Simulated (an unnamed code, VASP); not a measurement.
# Fe (Fe wire along [100], 2 atoms a period): VASP beside the unnamed code, part 2 of 2

One calculation is typed for both programs; each brings its own data sets. How far apart do they land? Of the first pair: The structure shown is the start of the unnamed-code relaxation below; VASP solves that cell, so the two are compared at the walk's first step.

VASP 6.6.1 and the unnamed code.

So far: Starting point; the unnamed code: relaxation, PBE; VASP: single point, PBE, start cell, pair 1.

## (3) VASP: single point, PBE, start cell, pair 1 (continued)

Level of this step: PBE, spin-polarised from a ferromagnetic start; plane waves and PAW (Fe) (VASP).

Numbers of over 12 decimals in the logs are rounded to 6 here.

OUTCAR, selected parts (step 3):

```text
ion  position               nearest neighbor table
   1  0.414  0.414  0.000-   2 2.45   2 2.45
   2  0.586  0.586  0.500-   1 2.45   1 2.45

  LATTYP: Found a simple tetragonal cell.
 ALAT       =     8.2150000000
 C/A-ratio  =     0.3444917833

 Subroutine GETGRP returns: Found  8 space group operations
 (whereof  4 operations were pure point group operations)

The static configuration has the point symmetry C_2v.
 The point group associated with its full space group is D_2h.

 Found     15 irreducible k-points:

   k-points           NKPTS =     15   k-points in BZ     NKDIM =     15   number of bands    NBANDS=     19

   dimension x,y,z NGX =    64 NGY =   64 NGZ =   24
   dimension x,y,z NGXF=   128 NGYF=  128 NGZF=   48

   ENCUT  =  520.0 eV  38.22 Ry    6.18 a.u.  15.27 15.27  5.26*2*pi/ulx,y,z

   NELECT =      16.0000    total number of electrons

 k-points in reciprocal lattice and weights: Automatic mesh
   0.00000000  0.00000000  0.00000000       0.034
   0.00000000  0.00000000  0.03448276       0.069
   0.00000000  0.00000000  0.06896552       0.069
   0.00000000  0.00000000  0.10344828       0.069
   0.00000000  0.00000000  0.13793103       0.069
   0.00000000  0.00000000  0.17241379       0.069
   0.00000000  0.00000000  0.20689655       0.069
   0.00000000  0.00000000  0.24137931       0.069
   0.00000000  0.00000000  0.27586207       0.069
[...]
0.00000000  0.00000000  0.44827586       0.069
   0.00000000  0.00000000  0.48275862       0.069

 average (electrostatic) potential at core
       1 -51.9358       2 -51.9358

 E-fermi :  -2.3927

 spin component 1
 k-point     1 :       0.0000    0.0000    0.0000
  band No.  band energies     occupation
    ...
      8      -4.6896      1.00000
      9      -4.6311      1.00000
     10      -4.3038      1.00000
     11      -3.6104      1.00000
     12      -3.4452      1.00000
     13      -1.4623      0.00000
     14      -0.8427      0.00000
     15       0.4033      0.00000
     16       1.4921      0.00000
     17       2.7553      0.00000
    ...

 k-point     2 :       0.0000    0.0000    0.0345
  band No.  band energies     occupation
    ...
      8      -4.7297      1.00000
      9      -4.5994      1.00000
     10      -4.3183      1.00000
     11      -3.6314      1.00000
     12      -3.4175      1.00000
     13      -1.4279      0.00000
     14      -0.8057      0.00000
     15       0.4256      0.00000
     16       1.5172      0.00000
     17       2.7760      0.00000
    ...

 k-point     3 :       0.0000    0.0000    0.0690
  band No.  band energies     occupation
    ...
      8      -4.7555      1.00000
      9      -4.5574      1.00000
     10      -4.3590      1.00000
     11      -3.6898      1.00000
     12      -3.3364      1.00000
     13      -1.3270      0.00000
     14      -0.6984      0.00000
     15       0.4925      0.00000
     16       1.5925      0.00000
     17       2.8382      0.00000
    ...

 k-point     4 :       0.0000    0.0000    0.1034
  band No.  band energies     occupation
    ...
      8      -4.7488      1.00000
      9      -4.5221      1.00000
     10      -4.4194      1.00000
     11      -3.7736      1.00000
     12      -3.2070      1.00000
     13      -1.1650      0.00000
     14      -0.5298      0.00000
     15       0.6037      0.00000
     16       1.7173      0.00000
     17       2.9419      0.00000
    ...

 k-point     5 :       0.0000    0.0000    0.1379
  band No.  band energies     occupation
    ...
      8      -4.7425      1.00000
      9      -4.4948      1.00000
     10      -4.4906      1.00000
     11      -3.8676      1.00000
     12      -3.0347      1.00000
     13      -0.9487      0.00000
     14      -0.3102      0.00000
     15       0.7586      0.00000
     16       1.8906      0.00000
     17       3.0870      0.00000
    ...

 k-point     6 :       0.0000    0.0000    0.1724
  band No.  band energies     occupation
    ...
      8      -4.7375      1.00000
      9      -4.5637      1.00000
     10      -4.4756      1.00000
     11      -3.9572      1.00000
     12      -2.8234      0.99982
     13      -0.6844      0.00000
     14      -0.0484      0.00000
     15       0.9568      0.00000
     16       2.1110      0.00000
     17       3.2736      0.00000
    ...

  Total       -1.7014285     -1.7014285     -4.9020435     -1.7415876      0.0000000      0.0000000
  in kB      -14.2732451    -14.2732451    -41.1231308    -14.6101387      0.0000000      0.0000000
  external PRESSURE =     -23.2232070 kB  Pullay stress =       0.0000000 kB

  energy-cutoff  :      520.00
  volume of cell :      190.99
      direct lattice vectors                 reciprocal lattice vectors
     8.215000000  0.000000000  0.000000000     0.121728545  0.000000000  0.000000000
     0.000000000  8.215000000  0.000000000     0.000000000  0.121728545  0.000000000
     0.000000000  0.000000000  2.830000000     0.000000000  0.000000000  0.353356890

 POSITION                                       TOTAL-FORCE (eV/Angst)
 -----------------------------------------------------------------------------------
      3.40000      3.40000      0.00000         1.201961      1.201961      0.000000
      4.81500      4.81500      1.41500        -1.201961     -1.201961      0.000000
 -----------------------------------------------------------------------------------
    total drift:                                0.000000     -0.000000      0.000000

  FREE ENERGIE OF THE ION-ELECTRON SYSTEM (eV)
  ---------------------------------------------------
  free  energy   TOTEN  =       -11.5720504107 eV

  energy  without entropy=      -11.5491389435  energy(sigma->0) =      -11.56059468

 total charge
# of ion       s       p       d       tot
------------------------------------------
    1        0.449   0.174   6.125   6.747
    2        0.449   0.174   6.125   6.747
--------------------------------------------------
tot          0.897   0.347  12.250  13.494

 magnetization (x)
# of ion       s       p       d       tot
------------------------------------------
    1        0.048   0.004   3.040   3.091
    2        0.048   0.004   3.040   3.091
--------------------------------------------------
tot          0.096   0.007   6.079   6.183

[... 6 further parts left out ...]
```

The magnetic state follows from one typed start and may not be the lowest.

## (4) Comparison

Known differences besides the potentials themselves: VASP starts from the moments at which the unnamed code ended; the data sets hold 32 valence electrons in the unnamed code (on its default PAW (the set named soft_2) files) and 16 in VASP; the cutoff is 420 eV in the unnamed code and 520 eV in VASP. Total energies have different zeros and are not compared.

Forces (eV/Å; atoms numbered as in POSCAR):

```tsv
atom	unnamed code x, y, z	VASP x, y, z
Fe1	1.187, 1.187, 0.000	1.202, 1.202, 0.000
Fe2	-1.187, -1.187, 0.000	-1.202, -1.202, 0.000
```

The forces differ by 13 meV/Å r.m.s., which is 1.3 % of the r.m.s. force of 0.981 eV/Å (both taken over all components). Moments aren't recorded for both runs of this pair, so they may hold unlike magnetic states.

## (5) the unnamed code: relaxation, PBE

This run makes the geometry at which the two programs are then compared. The cell compared in this pair holds 170.53 Å³, against 190.99 Å³ for the pair before.

The structure compared here is the end of the unnamed-code relaxation.

This is the run of step 2 again, met here at its other cell.

## (6) VASP: single point, PBE, cell relaxed in part, pair 2

The same cell, functional, mesh and smearing now go to VASP, with its own data sets.

INCAR reads:

```
SYSTEM = Fe
PREC = Accurate
ENCUT = 600
EDIFF = 1E-06
NELM = 200
ISMEAR = -1
SIGMA = 0.05
LREAL = .FALSE.
ALGO = Normal
GGA = PE
NBANDS = 19
ISPIN = 2
MAGMOM = 2.8 2.8
LASPH = .TRUE.
LMAXMIX = 4
LORBIT = 11
LWAVE = .FALSE.
LCHARG = .FALSE.
ISIF = 2
GGA_COMPAT = .FALSE.
```

POSCAR reads:

```
Fe
1.0
    8.2150000000      0.0000000000      0.0000000000
    0.0000000000      8.2150000000      0.0000000000
    0.0000000000      0.0000000000      2.5268661172
Fe
2
Direct
    0.4204098047      0.4204098047      0.0000000000
    0.5795901953      0.5795901953      0.5000000000
```

KPOINTS reads:

```
Automatic mesh
0
Gamma
1 1 29
0 0 0
```

Potentials, in the order of the species: Fe (PBE family, release 64).

The run is started by

```sh
$ mpirun -np 1 vasp_std
```

The log of the run:

```text
[... set-up lines as in an earlier step ...]
 entering main loop
       N       E                     dE             d eps       ncg     rms          rms(c)
DAV:   1     0.900716132593E+02    0.90072E+02   -0.55911E+03  1140   0.699E+02
DAV:   2    -0.939073547986E+01   -0.99462E+02   -0.82858E+02  1143   0.158E+02
DAV:   3    -0.127053390653E+02   -0.33146E+01   -0.32654E+01  1364   0.402E+01
DAV:   4    -0.127447138352E+02   -0.39375E-01   -0.39340E-01  1237   0.536E+00
[...]
DAV:  17    -0.120426315838E+02   -0.12139E-04   -0.26038E-05  1123   0.229E-02    0.214E-03
DAV:  18    -0.120426252735E+02    0.63103E-05   -0.67079E-06  1106   0.107E-02    0.147E-03
DAV:  19    -0.120426255968E+02   -0.32330E-06   -0.38628E-07  1047   0.381E-03
   1 F= -.12042626E+02 E0= -.12036214E+02  d E =-.128223E-01  mag=     6.3413
```

Hardware: 1 MPI rank of Intel Xeon Platinum 8375C at 2.90GHz (Ice Lake), shared host.

OUTCAR, selected parts (step 6):

```text
  Total       -0.0778569     -0.0778569     -0.0434265     -0.0796341      0.0000000      0.0000000
  in kB       -0.7314936     -0.7314936     -0.4080073     -0.7481910      0.0000000      0.0000000
  external PRESSURE =      -0.6236649 kB  Pullay stress =       0.0000000 kB

 POSITION                                       TOTAL-FORCE (eV/Angst)
 -----------------------------------------------------------------------------------
      3.45367      3.45367      0.00000         0.039138      0.039138      0.000000
      4.76133      4.76133      1.26343        -0.039138     -0.039138      0.000000
 -----------------------------------------------------------------------------------
    total drift:                                0.000000     -0.000000      0.000000

  FREE ENERGIE OF THE ION-ELECTRON SYSTEM (eV)
  ---------------------------------------------------
  free  energy   TOTEN  =       -12.0426255968 eV

  energy  without entropy=      -12.0298033457  energy(sigma->0) =      -12.03621447

 magnetization (x)
# of ion       s       p       d       tot
------------------------------------------
    1        0.043   0.020   2.861   2.924
    2        0.043   0.020   2.861   2.924
--------------------------------------------------
tot          0.086   0.039   5.723   5.848

[... 1 part as in an earlier step ...]

[... 2 further parts left out ...]
[key lines of the parts left out:]
E-fermi :  -2.4409
```

## (7) Comparison

What differs besides the data sets and the points named for the pairs above, as far as they apply: the data sets hold 32 valence electrons in the unnamed code (on its default PAW (the set named soft_2) files) and 16 in VASP; the cutoff is 420 eV in the unnamed code and 600 eV in VASP; the unnamed code's pressure holds a Pulay correction, VASP's none; site moments are counted in spheres of each program's own size. Total energies have different zeros and are not compared.

Compared:

```tsv
quantity	unnamed code	VASP	difference
pressure (GPa)	-0.02	-0.06	+0.04
total moment (μB)	6.35	6.34	+0.01
moment on Fe1 (μB)	2.80	2.92	-0.12
moment on Fe2 (μB)	2.80	2.92	-0.12
```

Forces (eV/Å; atoms numbered as in POSCAR):

```tsv
atom	unnamed code x, y, z	VASP x, y, z
Fe1	0.002, 0.002, 0.000	0.039, 0.039, 0.000
Fe2	-0.002, -0.002, 0.000	-0.039, -0.039, 0.000
```

The forces differ by 31 meV/Å r.m.s., where the r.m.s. force is 0.001 eV/Å in the unnamed code and 0.032 eV/Å in VASP: the atoms lie near their places of rest in the unnamed code, so a percentage would say little (all taken over all components).

## (8) Summary of results

```json
{"r.m.s. force difference (single point, PBE, start cell, pair 1)": "1.3 % of the r.m.s. force", "r.m.s. force difference (single point, PBE, cell relaxed in part, pair 2)": "31 meV/Å"}
```

**Reading.** The r.m.s. force difference is 31 meV/Å (single point, PBE, cell relaxed in part, pair 2), beyond the 12 meV/Å picked in this series as the mark of a large difference. The data sets hold unlike numbers of valence electrons (32 in the unnamed code and 16 in VASP), so part of the differences may come from the potentials. What causes the difference of the single point, PBE, cell relaxed in part, pair 2 pair stays open here. How closely two codes agree says nothing of how well the functional describes the real material.

[Lines on the potential files, build, host, timing and source positions are cut from VASP's logs without a mark.]

[Logs are printed without paths, hosts, clocks, repeated set-up lines and the standing remarks that a program may print on its own settings, such as how far it seeks lower states.]

[Hosts, paths, dates, database ids (printed as entryN), source tags and the programs' standing remarks are cut or masked in the printed files.]

[VASP runs that did not converge can be left out without a line of their own.]
